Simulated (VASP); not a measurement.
Computed with PBEsol GGA, VASP's PBE PAW potentials (set 64) (plane waves; VASP 6.6.1).

VASP ran on this input.

### KPOINTS
```
Automatic mesh
0
Gamma
15 15 15
0 0 0
```

### POSCAR
```
TiN
1
    0.0000000000     2.0450260671     2.0450260671
    2.0450260671     0.0000000000     2.0450260671
    2.0450260671     2.0450260671     0.0000000000
Ti N
1 1
Direct
  0.0000000000   0.0000000000   0.0000000000
  0.5000000000   0.5000000000   0.5000000000
```

INCAR:
```
SYSTEM = TiN
PREC = Accurate
ENCUT = 620
EDIFF = 1E-6
NELM = 100
ALGO = Normal
LREAL = .FALSE.
LASPH = .TRUE.
ISMEAR = 1
SIGMA = 0.1
GGA = PS
LMAXMIX = 4
LWAVE = .FALSE.
LCHARG = .FALSE.
IBRION = 2
ISIF = 3
NSW = 40
EDIFFG = -0.02
PSTRESS = 450
```

POTCAR, in this order: Ti_sv N (PBE.64 set). Program: vasp_std.

Output of the run:

OSZICAR:
```
       N       E                     dE             d eps       ncg     rms          rms(c)
DAV:   1     0.153910112435E+03    0.15391E+03   -0.99666E+03  2880   0.195E+03
DAV:   2    -0.118850435173E+02   -0.16580E+03   -0.15902E+03  3004   0.456E+02
DAV:   3    -0.247999801500E+02   -0.12915E+02   -0.12584E+02  3488   0.126E+02
DAV:   4    -0.254729653081E+02   -0.67299E+00   -0.66882E+00  3996   0.272E+01
DAV:   5    -0.254898933716E+02   -0.16928E-01   -0.16927E-01  3680   0.385E+00    0.219E+01
DAV:   6    -0.208231487022E+02    0.46667E+01   -0.27147E+01  3456   0.748E+01    0.714E+00
DAV:   7    -0.206672136405E+02    0.15594E+00   -0.24695E+00  3216   0.220E+01    0.621E+00
DAV:   8    -0.207098505190E+02   -0.42637E-01   -0.76118E-01  3028   0.128E+01    0.448E+00
DAV:   9    -0.206552067265E+02    0.54644E-01   -0.14118E-01  3060   0.630E+00    0.121E+00
DAV:  10    -0.206522803610E+02    0.29264E-02   -0.54498E-02  3080   0.371E+00    0.515E-01
DAV:  11    -0.206510040287E+02    0.12763E-02   -0.59697E-03  3124   0.128E+00    0.892E-02
DAV:  12    -0.206509629066E+02    0.41122E-04   -0.41702E-04  4356   0.323E-01    0.242E-02
DAV:  13    -0.206509680752E+02   -0.51687E-05   -0.38849E-05  3332   0.883E-02    0.506E-03
DAV:  14    -0.206509680397E+02    0.35472E-07   -0.14866E-06  2468   0.157E-02
   1 F= -.15846686E+02 E0= -.15846740E+02  d E =-.158467E+02
       N       E                     dE             d eps       ncg     rms          rms(c)
DAV:   1    -0.220089991132E+02   -0.13580E+01   -0.57594E+01  2912   0.126E+02    0.163E+01
DAV:   2    -0.200892520480E+02    0.19197E+01   -0.53966E+00  3276   0.447E+01    0.446E+00
DAV:   3    -0.198533113582E+02    0.23594E+00   -0.13165E+00  3472   0.113E+01    0.624E-01
DAV:   4    -0.198887410979E+02   -0.35430E-01   -0.21138E-01  3664   0.485E+00    0.942E-01
DAV:   5    -0.199143058822E+02   -0.25565E-01   -0.30993E-02  4224   0.166E+00    0.569E-01
DAV:   6    -0.199338311012E+02   -0.19525E-01   -0.20028E-02  3420   0.120E+00    0.515E-01
DAV:   7    -0.199412450977E+02   -0.74140E-02   -0.16055E-02  4532   0.117E+00    0.833E-02
DAV:   8    -0.199418125021E+02   -0.56740E-03   -0.10066E-03  4080   0.322E-01    0.298E-02
DAV:   9    -0.199418527498E+02   -0.40248E-04   -0.20652E-04  3504   0.113E-01    0.101E-02
DAV:  10    -0.199418541419E+02   -0.13921E-05   -0.13607E-05  3620   0.373E-02    0.504E-03
DAV:  11    -0.199418538608E+02    0.28106E-06   -0.64204E-07  1756   0.108E-02
   2 F= -.15681739E+02 E0= -.15681784E+02  d E =0.164948E+00
       N       E                     dE             d eps       ncg     rms          rms(c)
DAV:   1    -0.216707030287E+02   -0.17288E+01   -0.31496E+01  2900   0.102E+02    0.122E+01
DAV:   2    -0.205848430354E+02    0.10859E+01   -0.50358E+00  3012   0.379E+01    0.316E+00
DAV:   3    -0.204606285610E+02    0.12421E+00   -0.92544E-01  3372   0.978E+00    0.108E+00
DAV:   4    -0.204843516189E+02   -0.23723E-01   -0.20875E-01  3216   0.504E+00    0.723E-01
DAV:   5    -0.205175643557E+02   -0.33213E-01   -0.64709E-02  4628   0.205E+00    0.392E-01
DAV:   6    -0.205207037201E+02   -0.31394E-02   -0.25788E-03  3120   0.441E-01    0.308E-01
DAV:   7    -0.205230090386E+02   -0.23053E-02   -0.34321E-03  3664   0.498E-01    0.138E-01
DAV:   8    -0.205234250786E+02   -0.41604E-03   -0.11832E-03  3984   0.280E-01    0.826E-02
DAV:   9    -0.205235457981E+02   -0.12072E-03   -0.16231E-04  3628   0.145E-01    0.208E-02
DAV:  10    -0.205235536247E+02   -0.78266E-05   -0.30185E-05  3828   0.388E-02    0.791E-03
DAV:  11    -0.205235562642E+02   -0.26395E-05   -0.77120E-06  3020   0.297E-02    0.885E-03
DAV:  12    -0.205235562850E+02   -0.20827E-07   -0.14295E-06  2240   0.126E-02
   3 F= -.15874498E+02 E0= -.15874543E+02  d E =-.278118E-01
       N       E                     dE             d eps       ncg     rms          rms(c)
DAV:   1    -0.205187471412E+02    0.48091E-02   -0.47797E-03  2896   0.119E+00    0.144E-01
DAV:   2    -0.205185830982E+02    0.16404E-03   -0.59534E-04  2960   0.429E-01    0.379E-02
DAV:   3    -0.205185655003E+02    0.17598E-04   -0.12053E-04  3424   0.107E-01    0.102E-02
DAV:   4    -0.205185686178E+02   -0.31175E-05   -0.27651E-05  3304   0.600E-02    0.895E-03
DAV:   5    -0.205185721471E+02   -0.35293E-05   -0.48619E-06  3832   0.210E-02    0.507E-03
DAV:   6    -0.205185725958E+02   -0.44870E-06   -0.20018E-07  1452   0.405E-03
   4 F= -.15874526E+02 E0= -.15874572E+02  d E =-.278402E-01
```

**OUTCAR**
```
------------------------ aborting loop because EDIFF is reached ----------------------------------------
  FORCE on cell =-STRESS in cart. coord.  units (eV):
  Direction    XX          YY          ZZ          XY          YZ          ZX
  --------------------------------------------------------------------------------------
  Total        4.6256125      4.6256125      4.6256125      0.0000000      0.0000000     -0.0000000
  in kB      448.2138094    448.2138094    448.2138094      0.0000000      0.0000000     -0.0000000
  external PRESSURE =      -1.7861906 kB  Pullay stress =     450.0000000 kB
  volume of cell :       16.53
      direct lattice vectors                 reciprocal lattice vectors
     0.000000000  2.022032819  2.022032819    -0.247275907  0.247275907  0.247275907
     2.022032819  0.000000000  2.022032819     0.247275907 -0.247275907  0.247275907
     2.022032819  2.022032819  0.000000000     0.247275907  0.247275907 -0.247275907
 POSITION                                       TOTAL-FORCE (eV/Angst)
 -----------------------------------------------------------------------------------
      2.02203      0.00000      2.02203        -0.000000     -0.000000      0.000000
      2.02203      2.02203      2.02203         0.000000      0.000000     -0.000000
 -----------------------------------------------------------------------------------
    total drift:                                0.000000     -0.000000     -0.000000
  FREE ENERGIE OF THE ION-ELECTRON SYSTEM (eV)
  ---------------------------------------------------
  free  energy   TOTEN  =       -20.5185725958 eV

  energy  without entropy=      -20.5187087291  energy(sigma->0) =      -20.51861797
  enthalpy is  TOTEN    =       -15.8745264359 eV   P V=        4.6440461599

 reached required accuracy - stopping structural energy minimisation
```
(Selected blocks of OUTCAR.)

### CONTCAR
```
TiN
   1.00000000000000
     0.0000000000000000    2.0220328191686772    2.0220328191686772
     2.0220328191686772    0.0000000000000000    2.0220328191686772
     2.0220328191686772    2.0220328191686772    0.0000000000000000
  Ti              N
     1     1
Direct
     0.0000000000000000    1.0000000000000000    0.0000000000000000
     0.5000000000000000    0.5000000000000000    0.5000000000000000
```

Energy and stress use the plane-wave basis of the starting cell.

The compound is TiN in the rock salt structure. This run relaxes it under an external pressure of 45 GPa. Symmetry was kept, so distortions that lower it aren't found. The electron count is odd and the run is not spin-polarised, which forces a metal.
